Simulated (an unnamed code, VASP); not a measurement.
# BP (honeycomb BP, 1 layer) in two plane-wave programs, part 2 of 2

Wanted: the spread between two codes on one cell, functional and k mesh. The structure shown is the end of the unnamed-code relaxation below.

VASP 6.6.1 and the unnamed code.

So far: The structure; the unnamed code: relaxation, PBE.

## 3. VASP: single point, PBE

Level of this step: PBE; plane waves and PAW (P, B) (VASP).

The same cell, functional, mesh and smearing now go to VASP, with its own data sets.

Lines of VASP's logs that name or quote its potential files are left out.

INCAR reads:

```
SYSTEM = BP
PREC = Accurate
ENCUT = 500
EDIFF = 1E-06
NELM = 120
ISMEAR = -1
SIGMA = 0.05
LREAL = .FALSE.
ALGO = Normal
GGA = PE
NBANDS = 10
LORBIT = 11
LWAVE = .FALSE.
LCHARG = .FALSE.
ISIF = 2
LDIPOL = .TRUE.
IDIPOL = 3
DIPOL = 0.5 0.5 0.5
LVHAR = .TRUE.
LASPH = .TRUE.
GGA_COMPAT = .FALSE.
EFERMI = MIDGAP
NELMDL = -8
```

POSCAR reads:

```
BP
1.0
    3.2139908378      0.0000000000      0.0000000000
   -1.6069954189      2.7833977130      0.0000000000
    0.0000000000      0.0000000000     15.0000000000
P B
1 1
Direct
    0.6666666667      0.3333333333      0.4999999850
    0.3333333333      0.6666666667      0.5000000150
```

KPOINTS reads:

```
Automatic mesh
0
Gamma
12 12 1
0 0 0
```

Potentials, in the order of the species: P and B (PBE family, release 64).

Launch:

```console
mpirun -np 1 vasp_std
```

Numbers of over 12 decimals in the logs are rounded to 6 here.

What it wrote:

```text
[banner, memory and clock lines left out]
running    1 mpi-ranks, on    1 nodes
 distrk:  each k-point on    1 cores,    1 groups
 distr:  one band on    1 cores,    1 groups

 POSCAR found type information on POSCAR P B
 POSCAR found :  2 types and       2 ions
 LDA part: xc-table for (Slater+PW92), standard interpolation
 POSCAR, INCAR and KPOINTS ok, starting setup
 FFT: planning ... GRIDC
 FFT: planning ... GRID_SOFT
 FFT: planning ... GRID
 WAVECAR not read
 entering main loop
       N       E                     dE             d eps       ncg     rms          rms(c)
DAV:   1     0.421568144159E+02    0.42157E+02   -0.26775E+03   380   0.532E+02
DAV:   2    -0.917651109083E+01   -0.51333E+02   -0.47496E+02   508   0.103E+02
DAV:   3    -0.129703177724E+02   -0.37938E+01   -0.37839E+01   516   0.357E+01
DAV:   4    -0.130207372863E+02   -0.50420E-01   -0.50407E-01   650   0.463E+00
DAV:   5    -0.130208387189E+02   -0.10143E-03   -0.10143E-03   510   0.212E-01
DAV:   6    -0.130208408789E+02   -0.21600E-05   -0.21601E-05   608   0.260E-02
DAV:   7    -0.130208409760E+02   -0.97132E-07   -0.97502E-07   588   0.318E-03
DAV:   8    -0.130208409770E+02   -0.90733E-09   -0.62937E-09   550   0.236E-04    0.713E+00
DAV:   9    -0.123357841326E+02    0.68506E+00   -0.21019E+00   466   0.587E+00    0.380E+00
DAV:  10    -0.121908081259E+02    0.14498E+00   -0.28622E-01   560   0.276E+00    0.133E+00
DAV:  11    -0.121730991528E+02    0.17709E-01   -0.58289E-02   528   0.118E+00    0.278E-01
DAV:  12    -0.121713276877E+02    0.17715E-02   -0.16966E-03   520   0.245E-01    0.102E-01
DAV:  13    -0.121707503537E+02    0.57733E-03   -0.38295E-04   468   0.118E-01    0.532E-02
DAV:  14    -0.121705545785E+02    0.19578E-03   -0.89524E-04   414   0.112E-01    0.773E-02
DAV:  15    -0.121704096165E+02    0.14496E-03   -0.18481E-04   456   0.574E-02    0.292E-02
DAV:  16    -0.121706619189E+02   -0.25230E-03   -0.11641E-04   472   0.449E-02    0.227E-02
DAV:  17    -0.121707542590E+02   -0.92340E-04   -0.47516E-06   532   0.102E-02    0.132E-02
DAV:  18    -0.121711734942E+02   -0.41924E-03   -0.65716E-05   414   0.275E-02    0.552E-03
DAV:  19    -0.121712117125E+02   -0.38218E-04   -0.33655E-06   490   0.767E-03    0.524E-03
DAV:  20    -0.121712471494E+02   -0.35437E-04   -0.33839E-06   440   0.584E-03    0.678E-04
DAV:  21    -0.121712521032E+02   -0.49539E-05   -0.28011E-07   500   0.191E-03    0.773E-04
DAV:  22    -0.121712540185E+02   -0.19153E-05   -0.10691E-07   446   0.980E-04    0.944E-05
DAV:  23    -0.121712541124E+02   -0.93842E-07   -0.16881E-09   562   0.149E-04
   1 F= -.12171254E+02 E0= -.12171253E+02  d E =-.318701E-05
```

OUTCAR, selected parts (step 3):

```text
ion  position               nearest neighbor table
   1  0.667  0.333  0.500-   2 1.86   2 1.86   2 1.86
   2  0.333  0.667  0.500-   1 1.86   1 1.86   1 1.86

  LATTYP: Found a hexagonal cell.
 ALAT       =     3.2139908378
 C/A-ratio  =     4.6670948229

 Subroutine GETGRP returns: Found 12 space group operations
 (whereof 12 operations were pure point group operations)

The static configuration has the point symmetry D_3h.

 Found     19 irreducible k-points:

   k-points           NKPTS =     19   k-points in BZ     NKDIM =     19   number of bands    NBANDS=     10

   dimension x,y,z NGX =    24 NGY =   24 NGZ =  112
   dimension x,y,z NGXF=    48 NGYF=   48 NGZF=  224

   ENCUT  =  500.0 eV  36.75 Ry    6.06 a.u.   5.86  5.86 27.35*2*pi/ulx,y,z

   NELECT =       8.0000    total number of electrons

 k-points in reciprocal lattice and weights: Automatic mesh
   0.00000000  0.00000000  0.00000000       0.007
   0.08333333  0.00000000  0.00000000       0.042
   0.16666667  0.00000000  0.00000000       0.042
   0.25000000  0.00000000  0.00000000       0.042
   0.33333333  0.00000000  0.00000000       0.042
   0.41666667  0.00000000  0.00000000       0.042
   0.50000000  0.00000000  0.00000000       0.021
   0.08333333  0.08333333  0.00000000       0.042
   0.16666667  0.08333333  0.00000000       0.083
[...]
0.33333333  0.25000000  0.00000000       0.083
   0.33333333  0.33333333  0.00000000       0.014

 dipolmoment           0.000000      0.000000      0.000001 electrons x Angstroem

 average (electrostatic) potential at core
       1 -91.3576       2 -35.4583

 E-fermi :  -2.5369

 k-point     1 :       0.0000    0.0000    0.0000
  band No.  band energies     occupation
      1     -16.6555      2.00000
      2      -7.1197      2.00000
      3      -4.6333      2.00000
      4      -4.6333      2.00000
      5       0.7767      0.00000
      6       1.6762      0.00000
      7       1.6762      0.00000
      8       2.0319      0.00000
      9       2.3995      0.00000
    ...

 k-point     2 :       0.0833    0.0000    0.0000
  band No.  band energies     occupation
      1     -16.5501      2.00000
      2      -7.0053      2.00000
      3      -5.1702      2.00000
      4      -4.8372      2.00000
      5       0.8942      0.00000
      6       1.4874      0.00000
      7       2.1061      0.00000
      8       2.1628      0.00000
      9       2.6148      0.00000
    ...

 k-point     3 :       0.1667    0.0000    0.0000
  band No.  band energies     occupation
      1     -16.2367      2.00000
      2      -6.6652      2.00000
      3      -6.4327      2.00000
      4      -5.3082      2.00000
      5       0.9702      0.00000
      6       1.3783      0.00000
      7       2.5519      0.00000
      8       3.0414      0.00000
      9       3.2499      0.00000
    ...

  Total       -0.0505579     -0.0505579     -0.0081259      0.0000000     -0.0000000      0.0000000
  in kB       -0.6036546     -0.6036546     -0.0970226      0.0000000     -0.0000000      0.0000000
  external PRESSURE =      -0.4347773 kB  Pullay stress =       0.0000000 kB

  energy-cutoff  :      500.00
  volume of cell :      134.19
      direct lattice vectors                 reciprocal lattice vectors
     3.213990838  0.000000000  0.000000000     0.311139655  0.179636563  0.000000000
    -1.606995419  2.783397713  0.000000000     0.000000000  0.359273127  0.000000000
     0.000000000  0.000000000 15.000000000     0.000000000  0.000000000  0.066666667

 POSITION                                       TOTAL-FORCE (eV/Angst)
 -----------------------------------------------------------------------------------
      1.60700      0.92780      7.50000        -0.000000      0.000000      0.000000
     -0.00000      1.85560      7.50000         0.000000     -0.000000      0.000000
 -----------------------------------------------------------------------------------
    total drift:                               -0.000000      0.000000      0.000066

  FREE ENERGIE OF THE ION-ELECTRON SYSTEM (eV)
  ---------------------------------------------------
  free  energy   TOTEN  =       -12.1712541124 eV

  energy  without entropy=      -12.1712509253  energy(sigma->0) =      -12.17125252

 vacuum level on the upper side and lower side of the slab         2.142         2.142

 total charge
# of ion       s       p       d       tot
------------------------------------------
    1        0.991   1.622   0.000   2.613
    2        0.698   1.245   0.000   1.943
--------------------------------------------------
tot          1.688   2.867   0.000   4.556

[... 3 further parts left out ...]
```

## 4. Differences

Known differences besides the potentials themselves: the cutoff is 420 eV in the unnamed code and 500 eV in VASP; the unnamed code's pressure holds a Pulay correction, VASP's none. Total energies have different zeros and are not compared.

The two programs side by side:

| quantity | unnamed code | VASP | difference |
| --- | --- | --- | --- |
| pressure (GPa) | 0.00 | -0.04 | +0.04 |
| gap on the k mesh (eV) | 0.897 | 0.908 | -0.011 |

A gap on the mesh is an upper bound, since the band edges may lie between its points. Where the cell holds vacuum, a pressure given here is an average over it and none of the material.

## 5. Outcome

| Property | Result |
| --- | --- |
| difference in gap on the k mesh (single point, PBE) | -0.011 eV |

**Reading.** The difference in gap on the k mesh is -0.011 eV (single point, PBE), within the 0.08 eV picked in this series as the mark of a large difference. Such differences can come from data sets, numerical settings and the points named under the comparisons, not from the functional's error against experiment.

[Lines on the potential files, build, host, timing and source positions are cut from VASP's logs without a mark.]

[Logs are printed without paths, hosts, clocks, repeated set-up lines and the standing remarks that a program may print on its own settings, such as how far it seeks lower states.]

[Hosts, paths, dates, database ids (printed as entryN), source tags and the programs' standing remarks are cut or masked in the printed files.]

[VASP runs that did not converge can be left out without a line of their own.]
